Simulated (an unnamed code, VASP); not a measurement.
# CuF in two plane-wave programs, part 2 of 2

One calculation is typed for both programs; each brings its own data sets. How far apart do they land? The cell is generated by rule, not measured, and may not be a known phase. The cell is taken from a series of runs on this material, whose earlier steps may have relaxed, scaled, displaced or heated it; both programs get it as it stands.

VASP 6.6.1 and the unnamed code.

So far: Set-up; VASP: zone-centre phonons, r2SCAN.

The structure was built from a prototype and need not be the compound's stable phase.

### Step 3. The unnamed code: zone-centre phonons, r2SCAN

Level of this step: the unnamed code beside VASP: Kohn-Sham DFT, plane waves, r2SCAN (unnamed code).

The unnamed code runs on its default PAW (the set named soft_2) files.

The same cell, functional, mesh and smearing now go to the unnamed code, which takes its cutoff from its data sets.

The input, input.yaml:

```yaml
crystal:
  lattice:
    - [2.7384665451, 0.0, 0.0]
    - [0.0, 2.7384665451, 0.0]
    - [0.0, 0.0, 2.7384665451]
  atoms:
    - { symbol: Cu, position: [0.0, 0.0, 0.0] }
    - { symbol: F, position: [0.5, 0.5, 0.5] }
kpoints:
  mp_grid: { grid: [16, 16, 16] }
hamiltonian:
  xc: r2scan
scf:
  occupations: { method: methfessel_paxton, width: 0.15 }
output:
  eigenvalues: true
phonons:
  method: dfpt
  qmesh: [4, 4, 4]
  temperatures: { t_max: 1000, t_step: 50 }
  qpath:
    path:
      - [[0.0, 0.0, 0.0], [0.0, 0.5, 0.0], [0.5, 0.5, 0.0], [0.0, 0.0, 0.0], [0.5, 0.5, 0.5], [0.0, 0.5, 0.0]]
      - [[0.5, 0.5, 0.5], [0.5, 0.5, 0.0]]
    npoints: 10
```

Run with:

```bash
dft run input.yaml --threads 4 --pin off --max-ram 7168MiB --backend cpu --events-out ev --progress --plain --runs-dir out
```

Numbers of over 12 decimals in the logs are rounded to 6 here.

The log of the run:

```text
Engine: dft, aarch64-unknown-linux-gnu
Pseudopotentials: kind: paw
Pseudopotential: Cu, paw, valence charge 19, recommended cutoff 500 eV (meta_gga), Cu.paw
Pseudopotential: F, paw, valence charge 7, recommended cutoff 500 eV (meta_gga), F.paw
Functional definition: r2SCAN
  parameter k0 = 0.174
  parameter k1 = 0.065
  parameter a1 = 4.9479
  exchange = r2scan_x(k0 = k0, k1 = k1, a1 = a1)
  correlation = r2scan_c
Crystal: 2 atoms, lattice volume = 20.536 Å³
Basis set: ecut = 500 eV, 485 PW (Γ), exchange–correlation on 200×200×200 points (1000 copies of the dense FFT grid, shifted against one another)
Bands: 17, of which v1, the nominal top of the filled ones, is band 13 counted from 1 (12 counted from 0)
Symmetry: 48 space group operations
k-points: 405 of 4096 (irreducible under 8 space group operations, time reversal used)
Non-local potential: Cu, projectors of the file, l = 0: 3, l = 1: 2, l = 2: 3, l = 3: 1
Non-local potential: F, projectors of the file, l = 0: 2, l = 1: 2, l = 2: 1
PAW form: soft (Blöchl's): semilocal exchange-correlation on the pseudo side does not see the compensation charge
PAW frozen core: Cu, regenerated for the run's functional (the file was generated under x = pbe(κ = 0.804, μ = 0.219515), c = pbe(β = 0.066725))
PAW frozen core: F, regenerated for the run's functional (the file was generated under x = pbe(κ = 0.804, μ = 0.219515), c = pbe(β = 0.066725))
PAW one-centre angular grid: Cu, 590 points (default); XC on 160 Gauss nodes
PAW one-centre angular grid: F, 302 points (default); XC on 160 Gauss nodes
Initial density: superposition of atomic densities (neutral atoms: chi_scale 0, normalization atom), corrected by the library's trained network
Initial wavefunctions: pseudopotential atomic-orbital guess
Functional: x = r2scan, c = r2scan; τ floored in thin density (d = 2e-4 eV/Å³)
SCF iter   1: F=—  HF=-7439.911284 eV  |F-HF|=—  |Δ(HF+E_count)|=         —  Δρ=4.43e-2  dr2=2.22e-1  dr2_τ=1.90e-2  ethr=1.77e-3  ⟨swp⟩=4.4  Hψ=28337  notcnv=0
preconditioner: auto → none  [metal: Δε(μ)=0.004 eV  Ē_g=15.964 eV  σ=0.150 eV  W_gap=0.02  n_scr=6 (ndim 8)  ℏωp=34.8 eV  f_vac=0.000  D(μ)=1.45/eV (n_scr^D=18)  sad-step TF]
SCF iter   2: F=—  HF=-7439.898007 eV  |F-HF|=—  |Δ(HF+E_count)|=   1.33e-2  S|Δr|=    0.00e0  Δρ=1.24e-2  dr2=1.58e-2  dr2_τ=3.40e-3  ethr=8.55e-4  ⟨swp⟩=2.0  Hψ=13769  notcnv=0
SCF iter   3: F=—  HF=-7439.884816 eV  |F-HF|=—  |Δ(HF+E_count)|=   1.32e-2  S|Δr|=    0.00e0  Δρ=1.11e-2  dr2=1.50e-2  dr2_τ=5.33e-4  ethr=6.07e-5  ⟨swp⟩=2.0  Hψ=13692  notcnv=0
SCF iter   4: F=—  HF=-7439.882733 eV  |F-HF|=—  |Δ(HF+E_count)|=   2.08e-3  S|Δr|=    0.00e0  Δρ=4.89e-3  dr2=3.82e-3  dr2_τ=2.83e-4  ethr=5.78e-5  ⟨swp⟩=1.0  Hψ=10128  notcnv=0
SCF iter   5: F=—  HF=-7439.881703 eV  |F-HF|=—  |Δ(HF+E_count)|=   1.03e-3  S|Δr|=    0.00e0  Δρ=1.28e-3  dr2=2.23e-4  dr2_τ=7.72e-6  ethr=1.47e-5  ⟨swp⟩=2.0  Hψ=7928  notcnv=0
SCF iter   6: F=—  HF=-7439.881812 eV  |F-HF|=—  |Δ(HF+E_count)|=   1.08e-4  S|Δr|=    0.00e0  Δρ=3.66e-4  dr2=2.15e-5  dr2_τ=7.78e-7  ethr=8.56e-7  ⟨swp⟩=2.0  Hψ=8969  notcnv=0
SCF iter   7: F=—  HF=-7439.881808 eV  |F-HF|=—  |Δ(HF+E_count)|=   4.11e-6  S|Δr|=    0.00e0  Δρ=5.33e-5  dr2=3.49e-7  dr2_τ=8.09e-9  ethr=8.29e-8  ⟨swp⟩=2.4  Hψ=9577  notcnv=0
SCF iter   8: F=—  HF=-7439.881804 eV  |F-HF|=—  |Δ(HF+E_count)|=   3.56e-6  S|Δr|=    0.00e0  Δρ=4.13e-6  dr2=2.07e-9  dr2_τ=1.85e-10  ethr=1.34e-9  ⟨swp⟩=2.3  Hψ=8465  notcnv=0
SCF iter   9: F=—  HF=-7439.881804 eV  |F-HF|=—  |Δ(HF+E_count)|=  6.01e-10  S|Δr|=    0.00e0  Δρ=5.05e-7  dr2=3.60e-11  dr2_τ=2.91e-12  ethr=7.97e-12  ⟨swp⟩=2.0  Hψ=10181  notcnv=0
SCF iter  10: F=-7439.881804 eV  HF=-7439.881804 eV  |F-HF|=1.82e-12  |Δ(HF+E_count)|=  1.00e-11  S|Δr|=    0.00e0  Δρ=2.94e-8  dr2=7.84e-14  dr2_τ=2.90e-15  ethr=1.00e-12  ⟨swp⟩=5.0  Hψ=28011  notcnv=0
SCF 1 converged in 10 iterations: F = -7439.881804 eV  dr2 = 7.84e-14
  greatest PAW one-centre occupation: 1.001 electrons in one spin orbital (limit 2), on the Cu atom at site 0 (counted from 0), in its partial waves of l = 1
Basis set: ecut = 500 eV, 485 PW (Γ), exchange–correlation on 80×80×80 points (64 copies of the dense FFT grid, shifted against one another)
k-points: 165 of 4096
Initial density: read from a saved state, or passed on in memory by an earlier SCF of this step, an earlier step, the calling program or the single point that the run made first
iter 1 solved again at ethr=4.31e-10 eV; its pass at ethr=3.10e-3 eV (dr2=1.12e-7 eV) is discarded
SCF iter   1: F=—  HF=-7439.881798 eV  |F-HF|=—  |Δ(HF+E_count)|=         —  Δρ=5.58e-7  dr2=3.20e-11  dr2_τ=3.06e-12  ethr=4.31e-10  ⟨swp⟩=4.1  Hψ=21824  notcnv=0
preconditioner: auto → none  [metal: Δε(μ)=0.004 eV  Ē_g=15.734 eV  σ=0.150 eV  W_gap=0.02  n_scr=6 (ndim 8)  ℏωp=34.8 eV  f_vac=0.000  D(μ)=1.22/eV (n_scr^D=18)]
SCF iter   2: F=—  HF=-7439.881798 eV  |F-HF|=—  |Δ(HF+E_count)|=  1.09e-11  S|Δr|=    0.00e0  Δρ=3.95e-7  dr2=1.12e-11  dr2_τ=1.54e-12  ethr=1.00e-12  ⟨swp⟩=2.4  Hψ=4774  notcnv=0
SCF iter   3: F=-7439.881798 eV  HF=-7439.881798 eV  |F-HF|=1.82e-12  |Δ(HF+E_count)|=    0.00e0  S|Δr|=    0.00e0  Δρ=2.20e-7  dr2=3.82e-12  dr2_τ=6.22e-13  ethr=1.00e-12  ⟨swp⟩=4.1  Hψ=8401  notcnv=0
[...]
NSCF: frozen V_eff on 4608 k-points
DFPT response loops at q = (0, 0.25, 0.25) (fractional): mixed as the last ones told, above
NSCF: frozen V_eff on 2592 k-points
DFPT response loops at q = (0, 0.25, -0.5) (fractional): mixed as the last ones told, above
NSCF: frozen V_eff on 1458 k-points
DFPT response loops at q = (0, -0.5, -0.5) (fractional): mixed as the last ones told, above
NSCF: frozen V_eff on 4352 k-points
DFPT response loops at q = (0.25, 0.25, 0.25) (fractional): mixed as the last ones told, above
NSCF: frozen V_eff on 4608 k-points
DFPT response loops at q = (0.25, 0.25, -0.5) (fractional): mixed as the last ones told, above
NSCF: frozen V_eff on 2592 k-points
DFPT response loops at q = (0.25, -0.5, -0.5) (fractional): mixed as the last ones told, above
NSCF: frozen V_eff on 810 k-points
DFPT response loops at q = (-0.5, -0.5, -0.5) (fractional): mixed as the last ones told, above
SCF converged after 10 iterations
Stability not checked: this state was not tested for a lower state beside it, because cold or Methfessel-Paxton smearing, or corrected tetrahedra, fill the levels in a way that the test cannot read (fill_not_monotonic; see scf.lower_state_search)
Free energy (F): -7439.881804 eV
Harris-Foulkes:  -7439.881804 eV  (|F-HF|=1.82e-12)
Internal energy: -7439.889775 eV  (E = F + TS)
E sigma→0 (E₀):  -7439.883797 eV
Entropy (-TS):   0.007971 eV (3.986 meV/atom)
Fermi energy:    11.313483 eV
--- Per-component energies (eV) ---
  E_band       = -448.881329
  E_kinetic    = 508.631187
  E_local      = -4888.891215  (includes V_loc(G=0)·N_el)
  E_nonlocal   = 494.050609
  E_hartree    = 2128.662921
  E_xc         = -159.461554
  E_vxc        = -234.391364  (∫ρ·V_xc dr)
  E_paw        = -1903.252487  (= ΣΔE_a)
  E_vpaw       = -601.879709  (= ΣTr[D̂ρ^β])
  E_aug_tail   = 0.001052  (compensation charges beyond the density's cutoff)
  E_vtau       = 16.272249  (kinetic-family band-sum trace: ∫τ·v_τ [+ j·A + Jᵃ·Aᵃ] dr)
  E_ewald      = -3619.297789
  E_core_change = -0.332500  (= ΣΔE_core)
  E_smearing   = 0.007971  (= −TS)
  E_closure    = 0.000000  (closes the sum)
  Σ components = -7439.881804   (vs F -7439.881804, Δ=0.00e0)
--- Band table (eV; the first three rows and the last of 405) ---
  k-point 0: bands = [... 9 lower, 9.4328, 9.8326, 10.9233, 10.9233, 10.9233, 27.3430, 27.3430, 29.2500]
  k-point 1: bands = [... 9 lower, 9.4954, 10.0547, 10.9252, 10.9290, 10.9290, 26.5267, 27.3853, 29.2457]
  k-point 2: bands = [... 9 lower, 9.6572, 10.6107, 10.9307, 10.9459, 10.9459, 25.1295, 27.5128, 29.2286]
  k-point 404: bands = [... 9 lower, 11.2234, 11.2234, 11.3417, 11.3417, 18.7992, 18.7992, 18.7992, 23.4865]
--- Phonons (Γ-DFPT): 2 representative perturbations + reference, on 405 of 4096 k-points (Σ response iterations 14) ---
  k mesh reduced under 8 symmetry operations, with k and −k counted as one. Each operation leaves every solved perturbation unchanged. A smaller set is not considered because the functional reads the kinetic-energy density
  ASR residual: 2.499e-5 → 0.000e0 eV/Å²; symmetrization residual: 1.694e-6 eV/Å²
  ASR residual per site (eV/Å²): 2.50e-5 1.60e-5
  Γ frequencies (cm⁻¹): 0.00 0.00 0.00 69.33 69.33 69.33
--- Phonons (arbitrary-q DFPT): 10 irreducible q on the 4×4×4 mesh ---
  q = [0.0000, 0.0000, 0.0000] (star 1, of the zone-centre solve; hermiticity 1.31e-5, symmetrization 6.74e-12): -0.00 -0.00 0.00 69.33 69.33 69.33
  q = [0.0000, 0.0000, 0.2500] (star 6, 4 solved perturbations in 4032 linear systems a pass and spin channel, the states on 1296 of 4096 k-point pairs; hermiticity 3.47e-6, symmetrization 8.00e-13): -86.16 -86.16 27.28 27.28 121.60 217.35
  q = [0.0000, 0.0000, -0.5000] (star 3, 4 solved perturbations in 2268 linear systems a pass and spin channel, the states on 729 of 4096 k-point pairs; hermiticity 1.86e-13, symmetrization 6.91e-12): -134.43 -134.43 -19.48 -19.48 167.48 272.59
  q = [0.0000, 0.2500, 0.2500] (star 12, 4 solved perturbations in 7056 linear systems a pass and spin channel, the states on 2304 of 4096 k-point pairs; hermiticity 7.46e-6, symmetrization 4.44e-12): -106.11 -21.88 58.47 124.34 183.39 197.85
  q = [0.0000, 0.2500, -0.5000] (star 12, 6 solved perturbations on 1296 of 4096 k-point pairs; hermiticity 1.47e-6, symmetrization 1.09e-13): -121.95 -40.51 73.47 121.47 167.14 267.04
  q = [0.0000, -0.5000, -0.5000] (star 3, 4 solved perturbations in 2268 linear systems a pass and spin channel, the states on 729 of 4096 k-point pairs; hermiticity 4.98e-7, symmetrization 2.39e-13): -108.07 -53.17 83.56 83.56 249.39 249.39
  q = [0.2500, 0.2500, 0.2500] (star 8, 2 solved perturbations on 2176 of 4096 k-point pairs; hermiticity 1.62e-5, symmetrization 7.47e-12): 44.54 44.54 119.02 133.90 133.90 215.02
  q = [0.2500, 0.2500, -0.5000] (star 12, 4 solved perturbations in 7056 linear systems a pass and spin channel, the states on 2304 of 4096 k-point pairs; hermiticity 3.17e-6, symmetrization 3.34e-12): 9.38 62.45 65.33 97.34 171.21 240.31
  q = [0.2500, -0.5000, -0.5000] (star 6, 4 solved perturbations in 4032 linear systems a pass and spin channel, the states on 1296 of 4096 k-point pairs; hermiticity 7.53e-6, symmetrization 4.66e-12): 49.86 55.41 78.22 78.22 200.75 200.75
  q = [-0.5000, -0.5000, -0.5000] (star 1, 2 solved perturbations on 405 of 4096 k-point pairs; hermiticity 2.09e-12, symmetrization 4.04e-11): 90.72 90.72 90.72 130.88 130.88 130.88
  sum rule: each row above includes the acoustic sum rule's correction from the zone centre's row sums; it moved no ω² by more than (0.48 cm⁻¹)²
  mesh force constants: q→R imaginary residual 4.10e-18; ASR residual 2.499e-5 → 0.000e0 eV/Å²; symmetrization residual 1.554e-15 eV/Å²
  interpolated dispersion: 62 rows × 6 modes
  density of states and harmonic sums: on the 24×24×24 q-mesh, interpolated from the force constants of a 4×4×4 supercell (no non-analytic term)
  largest difference from the sums on the solved wave vectors: F 1.01e-2 eV, S 1.35e-5 and C_V 3.41e-6 eV/K
  zero-point energy: 0.036466 eV/cell   skipped modes (ω ≤ 0): 599, of them read as no rigid motion or as one in doubt: 596 (1.305e0 modes/cell left out, lowest -134.43 cm⁻¹)   left out of the sums: 2.18e-1 of the cell's modes: C_V's classical limit lies that fraction below 3 k_B per atom; for a crystal, a wire or a layer, F and S can be off by more, and a phonons.interpolated_qmesh denser along its periods is the remedy for the sampling
```

The job ended after 26 min (4 threads of Arm Neoverse V1, shared host).

### Step 4. Differences

Known differences besides the potentials themselves: VASP keeps PBE cores, the unnamed code makes them for the functional; VASP's run holds the zone centre alone; the data sets hold 26 valence electrons in the unnamed code (on its default PAW (the set named soft_2) files) and 18 in VASP; the cutoff is 500 eV in the unnamed code and 660 eV in VASP; VASP uses finite displacements, the unnamed code perturbation theory. Total energies have different zeros and are not compared.

Both answers:

```
                  quantity  unnamed  VASP  difference
optical mode 1 to 3 (cm⁻¹)    69.3  70.9     -2.24 %
```

Modes are paired by rising frequency, not by their patterns, so a pair may set unlike modes beside each other; they are those without the splitting of longitudinal modes.

### Step 5. Outcome

```json
{
 "r.m.s. difference of the optical zone-centre modes, each program's sorted by frequency (zone-centre phonons, r2SCAN)": "1.6 cm⁻¹",
 "difference in optical mode 1 to 3 (zone-centre phonons, r2SCAN)": "-2.2 %"
}
```

What this shows: The r.m.s. difference of the optical zone-centre modes, each program's sorted by frequency is 1.6 cm⁻¹ (zone-centre phonons, r2SCAN). The data sets hold unlike numbers of valence electrons (26 in the unnamed code and 18 in VASP), so part of the differences may come from the potentials. Among the rows given in per cent, the largest difference of the zone-centre phonons, r2SCAN pair is in optical mode 1 to 3, -2.2 %. Such differences can come from data sets, numerical settings and the points named under the comparisons, not from the functional's error against experiment.

[Lines on the potential files, build, host, timing and source positions are cut from VASP's logs without a mark.]

[Logs are printed without paths, hosts, clocks, repeated set-up lines and the standing remarks that a program may print on its own settings, such as how far it seeks lower states.]

[Hosts, paths, dates, database ids (printed as entryN), source tags and the programs' standing remarks are cut or masked in the printed files.]

[VASP runs that did not converge can be left out without a line of their own.]
